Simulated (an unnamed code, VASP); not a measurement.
# SnSe in two plane-wave programs

Wanted: the spread between two codes on one cell, functional and k mesh. The cell is generated by rule, not measured, and may not be a known phase. The cell is taken from a series of runs on this material, whose earlier steps may have relaxed or scaled it; both programs get it as it stands.

Program: the unnamed code. Level of theory: plane waves, with VASP 6.6.1 beside it; relaxation of cell and atoms at PBEsol. Results are calculated unless marked as measured.

## (1) Set-up

It takes space group P6_3mc (No. 186, hexagonal). The conventional cell has a = 5.023 Å, b = 5.023 Å, c = 5.993 Å, α = 90.00°, β = 90.00°, γ = 120.00°. Nearest to Sn lie 5 Se at 2.90 to 3.07 Å. Nearest to Se lie 5 Sn at 2.90 to 3.07 Å. Farther neighbours and most contacts between anions are not listed.

Structure file:

```cif
data_structure
_symmetry_space_group_name_H-M 'P 1'
_symmetry_Int_Tables_number 1
_cell_length_a 5.0227
_cell_length_b 5.0227
_cell_length_c 5.9931
_cell_angle_alpha 90.000
_cell_angle_beta 90.000
_cell_angle_gamma 120.000
_cell_volume 130.94
loop_
_atom_site_label
_atom_site_type_symbol
_atom_site_fract_x
_atom_site_fract_y
_atom_site_fract_z
_atom_site_occupancy
Sn1 Sn 0.33333 0.66667 0.94332 1
Sn2 Sn 0.66667 0.33333 0.44332 1
Se3 Se 0.33333 0.66667 0.43168 1
Se4 Se 0.66667 0.33333 0.93168 1
```

## (2) the unnamed code: relaxation of cell and atoms, PBEsol

The unnamed code runs on its default PAW (the set named soft_2) files.

The relaxed volume is the usual yardstick between codes: its relative difference is about their pressure difference at one cell divided by the bulk modulus.

File input.yaml:

```yaml
crystal:
  lattice:
    - [5.0227379364, 0.0, 0.0]
    - [-2.5113689682, 4.3498186495, 0.0]
    - [0.0, 0.0, 5.9930844307]
  atoms:
    - { symbol: Sn, position: [0.3333333333, 0.6666666667, -0.0566756714] }
    - { symbol: Sn, position: [0.6666666667, 0.3333333333, 0.4433243286] }
    - { symbol: Se, position: [0.3333333333, 0.6666666667, 0.4316756714] }
    - { symbol: Se, position: [0.6666666667, 0.3333333333, 0.9316756714] }
kpoints:
  mp_grid: { grid: [10, 10, 6] }
hamiltonian:
  xc: pbesol
scf:
  occupations: { method: fixed }
output:
  forces: true
  stress: true
  eigenvalues: true
relax:
  adjacent_minimum: "off"
  f_tol: 0.001
  max_steps: 60
  cell: { stress_tol: 0.01 }
```

Command:

```
dft run input.yaml --threads 4 --pin off --max-ram 7168MiB --backend cpu --events-out ev --progress --plain --runs-dir out
```

Numbers of over 12 decimals in the logs are rounded to 6 here.

Log:

```text
Engine: dft, aarch64-unknown-linux-gnu
Pseudopotentials: kind: paw
Pseudopotential: Sn, paw, valence charge 14, recommended cutoff 420 eV (normal), Sn.paw
Pseudopotential: Se, paw, valence charge 16, recommended cutoff 420 eV (normal), Se.paw
Functional definition: PBEsol
  exchange = pbesol_x
  correlation = pbesol_c
Crystal: 4 atoms, lattice volume = 130.937 Å³
Basis set: ecut = 420 eV, 2595 PW (Γ), exchange–correlation on 72×72×90 points (8 copies of the dense FFT grid, shifted against one another)
Bands: 36, of which v1, the nominal top of the filled ones, is band 30 counted from 1 (29 counted from 0)
Symmetry: 12 space group operations
Space group: P63mc (ITA 186), of the structure as read, at distance tolerance 5.1e-5 Å
k-points: 56 of 600 (time reversal used)
Non-local potential: Sn, projectors of the file, l = 0: 2, l = 1: 2, l = 2: 2, l = 3: 2
Non-local potential: Se, projectors of the file, l = 0: 2, l = 1: 2, l = 2: 3, l = 3: 1
PAW form: soft (Blöchl's): semilocal exchange-correlation on the pseudo side does not see the compensation charge
PAW frozen core: Sn, regenerated for the run's functional, and the local potential with it (the file was generated under x = pbe(κ = 0.804, μ = 0.219515), c = pbe(β = 0.066725))
PAW frozen core: Se, regenerated for the run's functional, and the local potential with it (the file was generated under x = pbe(κ = 0.804, μ = 0.219515), c = pbe(β = 0.066725))
PAW one-centre angular grid: Sn, 590 points (default); XC on 64 Gauss nodes
PAW one-centre angular grid: Se, 590 points (default); XC on 64 Gauss nodes
Initial density: superposition of atomic densities (neutral atoms: chi_scale 0, normalization atom), corrected by the library's trained network
Initial wavefunctions: pseudopotential atomic-orbital guess
Functional: x = pbesol(κ = 0.804, μ = 0.123457), c = pbesol(β = 0.046)
SCF iter   1: F=—  HF=-22749.101921 eV  |F-HF|=—  |Δ(HF+E_count)|=         —  Δρ=1.96e-3  dr2=3.53e-3  ethr=1.77e-3  ⟨swp⟩=4.9  Hψ=6781  notcnv=0  defer=208
preconditioner: auto → Resta (q_TF=auto, 2.396 Å⁻¹)  ε∞=2.6  [insulator: Δε(μ)=0.455 eV  Ē_g=16.310 eV  n_scr=22 (ndim 8)  ℏωp=20.5 eV  f_vac=0.158  ε∞_Penn≈2.6]
SCF iter   2: F=—  HF=-22749.099996 eV  |F-HF|=—  |Δ(HF+E_count)|=   1.93e-3  Δρ=1.08e-3  dr2=1.18e-3  ethr=5.88e-6  ⟨swp⟩=3.0  Hψ=4261  notcnv=0  defer=222
SCF iter   3: F=—  HF=-22749.100488 eV  |F-HF|=—  |Δ(HF+E_count)|=   4.92e-4  Δρ=3.09e-4  dr2=2.07e-4  ethr=1.97e-6  ⟨swp⟩=2.0  Hψ=3158  notcnv=0  defer=222
SCF iter   4: F=—  HF=-22749.100487 eV  |F-HF|=—  |Δ(HF+E_count)|=   8.92e-7  Δρ=1.12e-4  dr2=4.36e-5  ethr=3.45e-7  ⟨swp⟩=2.0  Hψ=3044  notcnv=0  defer=204
SCF iter   5: F=—  HF=-22749.100524 eV  |F-HF|=—  |Δ(HF+E_count)|=   3.68e-5  Δρ=5.21e-5  dr2=5.44e-6  ethr=7.27e-8  ⟨swp⟩=2.5  Hψ=3493  notcnv=0  defer=114
SCF iter   6: F=—  HF=-22749.100529 eV  |F-HF|=—  |Δ(HF+E_count)|=   5.60e-6  Δρ=1.11e-5  dr2=3.66e-7  ethr=9.07e-9  ⟨swp⟩=2.0  Hψ=3604  notcnv=0  defer=124
SCF iter   7: F=-22749.100530 eV  HF=-22749.100530 eV  |F-HF|=1.59e-7  |Δ(HF+E_count)|=   6.43e-7  Δρ=3.74e-6  dr2=2.88e-8  ethr=1.67e-10  ⟨swp⟩=11.3  Hψ=11229  notcnv=0
SCF 1 converged in 7 iterations: F = -22749.100530 eV  dr2 = 2.88e-8
  greatest PAW one-centre occupation: 1.000 electrons in one spin orbital (limit 2), on the Se atom at site 3 (counted from 0), in its partial waves of l = 2
relax step   1: F+E_penalty+E_count = -22749.10052994 eV  Δ(F+E_penalty+E_count) = +0.000e0 eV  max|allowed force component| = 2.384e-4 eV/Å  Δτ_max = 0.0000 Å  P = -0.001 GPa  Ω = 130.937 Å³  (7 SCF iters, dr2 threshold 1.00e-7 eV, accepted)
Initial density: handed on by an earlier stage of this run
Initial wavefunctions: pseudopotential atomic-orbital guess (no wavefunctions were taken with the density)
iter 1 solved again at ethr=1.73e-7 eV; its pass at ethr=3.10e-3 eV (dr2=1.04e-4 eV) is discarded
SCF iter   1: F=—  HF=-22749.100538 eV  |F-HF|=—  |Δ(HF+E_count)|=         —  Δρ=3.61e-6  dr2=2.58e-8  ethr=1.73e-7  ⟨swp⟩=3.1  Hψ=12034  notcnv=0  defer=222
eigensolver tolerance schedule: the retry pair's looser diagonalisation over-reported the residual by 4013.65 of it (diagonalisation noise at 0.29 of the residual, at the tolerance the schedule requests for it); recorded, not acted on — ethr = c·dr2/N_el stays at c = 1.0e-1
preconditioner: auto → Resta (q_TF=auto, 2.396 Å⁻¹)  ε∞=2.6  [insulator: Δε(μ)=0.461 eV  Ē_g=16.341 eV  n_scr=22 (ndim 8)  ℏωp=20.5 eV  f_vac=0.165  ε∞_Penn≈2.6]
SCF iter   2: F=—  HF=-22749.100530 eV  |F-HF|=—  |Δ(HF+E_count)|=   8.30e-6  Δρ=2.41e-6  dr2=1.22e-8  ethr=4.30e-11  ⟨swp⟩=2.8  Hψ=3989  notcnv=0  defer=195
SCF iter   3: F=—  HF=-22749.100530 eV  |F-HF|=—  |Δ(HF+E_count)|=   8.17e-8  Δρ=1.02e-6  dr2=2.80e-9  ethr=2.03e-11  ⟨swp⟩=2.0  Hψ=2506  notcnv=0  defer=195
SCF iter   4: F=—  HF=-22749.100530 eV  |F-HF|=—  |Δ(HF+E_count)|=   1.96e-8  Δρ=3.11e-7  dr2=2.77e-10  ethr=4.66e-12  ⟨swp⟩=2.5  Hψ=3591  notcnv=0  defer=195
SCF iter   5: F=—  HF=-22749.100530 eV  |F-HF|=—  |Δ(HF+E_count)|=  2.76e-10  Δρ=1.78e-7  dr2=7.80e-11  ethr=1.00e-12  ⟨swp⟩=2.0  Hψ=2374  notcnv=0  defer=195
SCF iter   6: F=—  HF=-22749.100530 eV  |F-HF|=—  |Δ(HF+E_count)|=  1.82e-11  Δρ=4.65e-8  dr2=3.30e-12  ethr=1.00e-12  ⟨swp⟩=1.5  Hψ=1979  notcnv=0  defer=195
SCF iter   7: F=-22749.100530 eV  HF=-22749.100530 eV  |F-HF|=7.28e-12  |Δ(HF+E_count)|=  7.28e-12  Δρ=1.35e-8  dr2=2.71e-13  ethr=1.00e-12  ⟨swp⟩=12.1  Hψ=11368  notcnv=0
SCF 2 converged in 7 iterations: F = -22749.100530 eV  dr2 = 2.71e-13
relax step   2: F+E_penalty+E_count = -22749.10052999 eV  Δ(F+E_penalty+E_count) = -4.148e-8 eV  max|allowed force component| = 2.374e-4 eV/Å  Δτ_max = 0.0000 Å  P = -0.001 GPa  Ω = 130.937 Å³  stress off target by 8.70e-4 GPa  SCF on the basis re-selected at this cell (its energy is not comparable with the rows above)  (7 SCF iters)
basis re-selected at this cell: Δ(F+E_penalty+E_count) = -4.148e-8 eV, ΔP = -0.000 GPa vs the last step (what re-selecting the basis moved, of the pressure what is left beyond the Pulay correction that the steps carried, after the strain that the cell walked since its last selection, with what the two solves' SCF thresholds leave and, on support functions, any second-order correction that the steps lacked; it is no m [...]
SCF converged after 7 iterations
Free energy (F): -22749.100530 eV
Harris-Foulkes:  -22749.100530 eV  (|F-HF|=7.28e-12)
Internal energy: -22749.100530 eV  (E = F + TS)
E sigma→0 (E₀):  -22749.100530 eV
Fermi energy:    7.095319 eV
--- Per-component energies (eV) ---
  E_band       = -1087.205289
  E_kinetic    = 607.426704
  E_local      = -7848.643328  (includes V_loc(G=0)·N_el)
  E_nonlocal   = -1247.539041
  E_hartree    = 4026.503735
  E_xc         = -966.314073
  E_vxc        = -390.529287  (∫ρ·V_xc dr)
  E_paw        = -11857.871944  (= ΣΔE_a)
  E_vpaw       = -260.926695  (= ΣTr[D̂ρ^β])
  E_aug_tail   = -0.001136  (compensation charges beyond the density's cutoff)
  E_ewald      = -5465.248027
  E_core_change = 2.586580  (= ΣΔE_core)
  E_smearing   = -0.000000  (= −TS)
  E_closure    = -0.000000  (closes the sum)
  Σ components = -22749.100530   (vs F -22749.100530, Δ=0.00e0)
--- Forces (eV/Å), atoms counted from 1 ---
  atom   1  Sn    -0.00000000    -0.00000000    -0.00023737
  atom   2  Sn    -0.00000000     0.00000000    -0.00023737
  atom   3  Se    -0.00000000    -0.00000000     0.00023743
  atom   4  Se     0.00000000     0.00000000     0.00023743
  max |Σ_I F_I| component: 1.29e-7 eV/Å
--- Stress (GPa, compression-positive) ---
       -0.000870       0.000000       0.000000
        0.000000      -0.000870      -0.000000
        0.000000      -0.000000      -0.000721
  P = ⅓ Tr σ = -0.0008 GPa (-0.008 kbar)
--- Band table (eV; the first three rows and the last of 56) ---
  k-point 0: bands = [... 26 lower, 3.1172, 4.5020, 4.5020, 4.5464, 7.9112, 7.9112, 9.5822, 9.5822, ... 2 higher]
  k-point 1: bands = [... 26 lower, 3.1985, 4.4007, 4.4007, 5.1010, 7.9188, 7.9188, 9.3467, 9.3467, ... 2 higher]
  k-point 2: bands = [... 26 lower, 3.8012, 4.1255, 4.1255, 6.0313, 8.0346, 8.0346, 8.5861, 8.8424, ... 2 higher]
  k-point 55: bands = [... 26 lower, 4.9872, 4.9872, 7.0953, 7.0953, 7.5566, 7.5566, 8.6868, 8.6868, ... 2 higher]
--- Relaxed structure (1 steps of the walk, 1 accepted, 1 SCFs on fresh bases) ---
  F+E_penalty+E_count = -22749.10052999 eV   max|allowed force component| = 2.374e-4 eV/Å   (the final SCF, on the basis selected at the relaxed cell)
  cell:  # Å, volume = 130.9369 Å³
    - [5.022738, 0.0, 0.0]
    - [-2.511369, 4.349819, 0.0]
    - [0.0, 0.0, 5.9930844307]
  atoms:
    - { symbol: Sn, position: [0.333333, 0.666667, -0.056676] }
    - { symbol: Sn, position: [0.666667, 0.333333, 0.443324] }
    - { symbol: Se, position: [0.333333, 0.666667, 0.4316756714] }
    - { symbol: Se, position: [0.666667, 0.333333, 0.9316756714] }
```

Elapsed: 29 s, on 4 threads of Arm Neoverse N1, shared host.

## (3) VASP: relaxation of cell and atoms, PBEsol

The same cell, functional and mesh now go to VASP, with its own data sets and cutoff.

Lines of VASP's logs that name or quote its potential files are left out.

File INCAR:

```
SYSTEM = SnSe
PREC = Accurate
ENCUT = 500
EDIFF = 1E-07
NELM = 120
ISMEAR = 0
SIGMA = 0.01
LREAL = .FALSE.
ALGO = Normal
GGA = PS
NBANDS = 26
LORBIT = 11
LWAVE = .FALSE.
LCHARG = .FALSE.
ISIF = 3
IBRION = 2
NSW = 80
EDIFFG = -0.005
LASPH = .TRUE.
GGA_COMPAT = .FALSE.
NELMIN = 4
EFERMI = MIDGAP
KPAR = 2
```

File POSCAR:

```
SnSe
1.0
    5.0227380000      0.0000000000      0.0000000000
   -2.5113690000      4.3498190000      0.0000000000
    0.0000000000      0.0000000000      5.9930840000
Sn Se
2 2
Direct
    0.3333332950      0.6666665900      0.9433243385
    0.6666667050      0.3333334100      0.4433243385
    0.3333332950      0.6666665900      0.4316757449
    0.6666667050      0.3333334100      0.9316757449
```

File KPOINTS:

```
Automatic mesh
0
Gamma
10 10 6
0 0 0
```

PAW data sets: Sn_d and Se (PBE family, release 64).

Command:

```
mpirun -np 2 vasp_std
```

Log:

```text
[banner, memory and clock lines left out]
running    2 mpi-ranks, on    1 nodes
 distrk:  each k-point on    1 cores,    2 groups
 distr:  one band on    1 cores,    1 groups

 POSCAR found type information on POSCAR SnSe
 POSCAR found :  2 types and       4 ions
|                                                                             |
|               ----> ADVICE to this user running VASP <----                  |
|                                                                             |
|     You enforced a specific xc type in the INCAR file but a different       |
|     [... a line on the potential file left out ...]
|     I HOPE YOU KNOW WHAT YOU ARE DOING!                                     |
|                                                                             |

 LDA part: xc-table for (Slater+PW92), standard interpolation
 POSCAR, INCAR and KPOINTS ok, starting setup
 FFT: planning ... GRIDC
 FFT: planning ... GRID_SOFT
 FFT: planning ... GRID
 WAVECAR not read
 entering main loop
       N       E                     dE             d eps       ncg     rms          rms(c)
DAV:   1     0.351380779758E+03    0.35138E+03   -0.19031E+04  2914   0.180E+03
DAV:   2     0.317719043428E+02   -0.31961E+03   -0.31416E+03  2968   0.444E+02
DAV:   3    -0.155295693562E+02   -0.47301E+02   -0.46281E+02  3664   0.161E+02
DAV:   4    -0.177442768620E+02   -0.22147E+01   -0.22042E+01  3288   0.358E+01
DAV:   5    -0.178024202278E+02   -0.58143E-01   -0.58075E-01  3856   0.635E+00    0.470E+00
DAV:   6    -0.173606145245E+02    0.44181E+00   -0.11013E+00  3740   0.548E+00    0.285E+00
DAV:   7    -0.173471396682E+02    0.13475E-01   -0.23937E-01  3642   0.194E+00    0.128E+00
DAV:   8    -0.173463309496E+02    0.80872E-03   -0.26327E-02  3408   0.114E+00    0.173E-01
DAV:   9    -0.173463013649E+02    0.29585E-04   -0.43612E-03  3492   0.432E-01    0.717E-02
DAV:  10    -0.173468491707E+02   -0.54781E-03   -0.85891E-04  3192   0.127E-01    0.315E-02
DAV:  11    -0.173469907795E+02   -0.14161E-03   -0.22980E-04  3484   0.736E-02    0.114E-02
DAV:  12    -0.173470026303E+02   -0.11851E-04   -0.17813E-05  3482   0.256E-02    0.490E-03
DAV:  13    -0.173470058107E+02   -0.31804E-05   -0.54562E-06  2764   0.945E-03    0.246E-03
DAV:  14    -0.173470059776E+02   -0.16687E-06   -0.52782E-07  3134   0.762E-03    0.500E-04
DAV:  15    -0.173470060032E+02   -0.25605E-07   -0.52942E-08  2100   0.173E-03
   1 F= -.17347006E+02 E0= -.17347006E+02  d E =-.173470E+02
 curvature:   0.00 expect dE= 0.000E+00 dE for cont linesearch  0.000E+00
 trial: gam= 0.00000 g(F)=  0.189E-05 g(S)=  0.127E-04 ort = 0.000E+00 (trialstep = 0.100E+01)
 search vector abs. value=  0.146E-04
 bond charge predicted
       N       E                     dE             d eps       ncg     rms          rms(c)
DAV:   1    -0.173471644750E+02   -0.15850E-03   -0.38319E-03  3642   0.754E-01    0.700E-02
DAV:   2    -0.173470438528E+02    0.12062E-03   -0.28842E-04  3532   0.200E-01    0.298E-02
DAV:   3    -0.173470151666E+02    0.28686E-04   -0.10517E-04  3662   0.116E-01    0.617E-03
DAV:   4    -0.173470129705E+02    0.21961E-05   -0.63422E-06  3366   0.182E-02    0.260E-03
DAV:   5    -0.173470124663E+02    0.50418E-06   -0.31997E-07  2660   0.471E-03    0.127E-03
DAV:   6    -0.173470123191E+02    0.14727E-06   -0.75650E-08  1638   0.275E-03    0.396E-04
DAV:   7    -0.173470122920E+02    0.27072E-07   -0.32451E-08  1532   0.194E-03
   2 F= -.17347012E+02 E0= -.17347012E+02  d E =-.628882E-05
 trial-energy change:   -0.000006  1 .order   -0.000006   -0.000015    0.000002
 step:   0.8896(harm=  0.8896)  dis= 0.00013  next Energy=   -17.347012 (dE=-0.649E-05)
 reached required accuracy - stopping structural energy minimisation
```

Parts of OUTCAR (step 3):

```text
ion  position               nearest neighbor table
   1  0.333  0.667  0.943-   4 2.90   4 2.90   4 2.90   3 2.93   3 3.07
   2  0.667  0.333  0.443-   3 2.90   3 2.90   3 2.90   4 2.93   4 3.07
   3  0.333  0.667  0.432-   2 2.90   2 2.90   2 2.90   1 2.93   1 3.07
   4  0.667  0.333  0.932-   1 2.90   1 2.90   1 2.90   2 2.93   2 3.07

  LATTYP: Found a hexagonal cell.
 ALAT       =     5.0227380000
 C/A-ratio  =     1.1931906462

 Subroutine GETGRP returns: Found 12 space group operations
 (whereof  6 operations were pure point group operations)

The static configuration has the point symmetry C_3v.
 The point group associated with its full space group is C_6v.

 Found     56 irreducible k-points:

   k-points           NKPTS =     56   k-points in BZ     NKDIM =     56   number of bands    NBANDS=     26

   dimension x,y,z NGX =    40 NGY =   40 NGZ =   48
   dimension x,y,z NGXF=    80 NGYF=   80 NGZF=   96

   ENCUT  =  500.0 eV  36.75 Ry    6.06 a.u.   9.16  9.16 10.93*2*pi/ulx,y,z

   NELECT =      40.0000    total number of electrons

 k-points in reciprocal lattice and weights: Automatic mesh
   0.00000000  0.00000000  0.00000000       0.002
   0.10000000  0.00000000  0.00000000       0.010
   0.20000000  0.00000000  0.00000000       0.010
   0.30000000  0.00000000  0.00000000       0.010
   0.40000000  0.00000000  0.00000000       0.010
   0.50000000  0.00000000  0.00000000       0.005
   0.10000000  0.10000000  0.00000000       0.010
   0.20000000  0.10000000  0.00000000       0.020
   0.30000000  0.10000000  0.00000000       0.020
[...]
0.40000000  0.20000000  0.50000000       0.010
   0.30000000  0.30000000  0.50000000       0.010

 average (electrostatic) potential at core
       1-103.0392       2-103.0392       3 -54.2940       4 -54.2940

 E-fermi :   4.4133

 k-point     1 :       0.0000    0.0000    0.0000
  band No.  band energies     occupation
    ...
     16       0.2072      2.00000
     17       0.2072      2.00000
     18       1.5926      2.00000
     19       1.5926      2.00000
     20       1.6370      2.00000
     21       4.9967      0.00000
     22       4.9967      0.00000
     23       6.6678      0.00000
     24       6.6678      0.00000
     25       8.3975      0.00000
    ...

 k-point     2 :       0.1000    0.0000    0.0000
  band No.  band energies     occupation
    ...
     16       0.1280      2.00000
     17       0.4764      2.00000
     18       1.5486      2.00000
     19       1.5620      2.00000
     20       1.8434      2.00000
     21       4.9042      0.00000
     22       5.1680      0.00000
     23       6.6363      0.00000
     24       6.8420      0.00000
     25       8.3365      0.00000
    ...

 k-point     3 :       0.2000    0.0000    0.0000
  band No.  band energies     occupation
    ...
     16      -0.0563      2.00000
     17       0.9817      2.00000
     18       1.3109      2.00000
     19       1.4730      2.00000
     20       2.3632      2.00000
     21       4.8478      0.00000
     22       5.6548      0.00000
     23       6.6212      0.00000
     24       7.3100      0.00000
     25       8.1256      0.00000
    ...

  Total       -0.0035336     -0.0035336     -0.0068803      0.0000000      0.0000000      0.0000000
  in kB       -0.0432086     -0.0432086     -0.0841320      0.0000000      0.0000000      0.0000000
  external PRESSURE =      -0.0568497 kB  Pullay stress =       0.0000000 kB

  energy-cutoff  :      500.00
  volume of cell :      131.03
      direct lattice vectors                 reciprocal lattice vectors
     5.023793340  0.000000000  0.000000000     0.199052774  0.114923165  0.000000000
    -2.511896670  4.350732952  0.000000000     0.000000000  0.229846330  0.000000000
     0.000000000 -0.000000000  5.994610602     0.000000000 -0.000000000  0.166816507

 POSITION                                       TOTAL-FORCE (eV/Angst)
 -----------------------------------------------------------------------------------
      0.00000      2.90049      5.65471         0.000000     -0.000000     -0.002362
      2.51190      1.45024      2.65741         0.000000      0.000000     -0.002362
      0.00000      2.90049      2.58788        -0.000000     -0.000000      0.002362
      2.51190      1.45024      5.58518         0.000000     -0.000000      0.002362
 -----------------------------------------------------------------------------------
    total drift:                                0.000000     -0.000335      0.001190

  FREE ENERGIE OF THE ION-ELECTRON SYSTEM (eV)
  ---------------------------------------------------
  free  energy   TOTEN  =       -17.3470122920 eV

  energy  without entropy=      -17.3470122920  energy(sigma->0) =      -17.34701229

 reached required accuracy - stopping structural energy minimisation

 total charge
# of ion       s       p       d       tot
------------------------------------------
    1        1.388   0.696   9.985  12.069
    2        1.388   0.696   9.985  12.069
    3        1.486   2.288   0.024   3.797
    4        1.486   2.288   0.024   3.797
--------------------------------------------------
tot          5.746   5.968  20.017  31.731

[... 3 further parts left out ...]
```

CONTCAR:

```
SnSe
   1.00000000000000
     5.0237933402598038    0.0000000000000000    0.0000000000000000
    -2.5118966701299019    4.3507329516608575    0.0000000000000000
     0.0000000000000000   -0.0000000000000000    5.9946106015324228
  Sn              Se
     2     2
Direct
     0.3333332950000027    0.6666665899999984    0.9432991362956449
     0.6666667049999973    0.3333334100000016    0.4432991362956449
     0.3333332950000027    0.6666665899999984    0.4317009471043514
     0.6666667049999973    0.3333334100000016    0.9317009471043514
```

The gap is read on the k-mesh alone, so it is an upper bound where the band edges lie off the mesh. The PAW data sets were made with PBE, which is usual practice but a small mismatch for other functionals. The run keeps the 12 symmetry operations of its start, so it cannot find a distortion of lower symmetry.

[end of part 1 of 2]

[Lines on the potential files, build, host, timing and source positions are cut from VASP's logs without a mark.]

[Logs are printed without paths, hosts, clocks, repeated set-up lines and the standing remarks that a program may print on its own settings, such as how far it seeks lower states.]

[Hosts, paths, dates, database ids (printed as entryN), source tags and the programs' standing remarks are cut or masked in the printed files.]
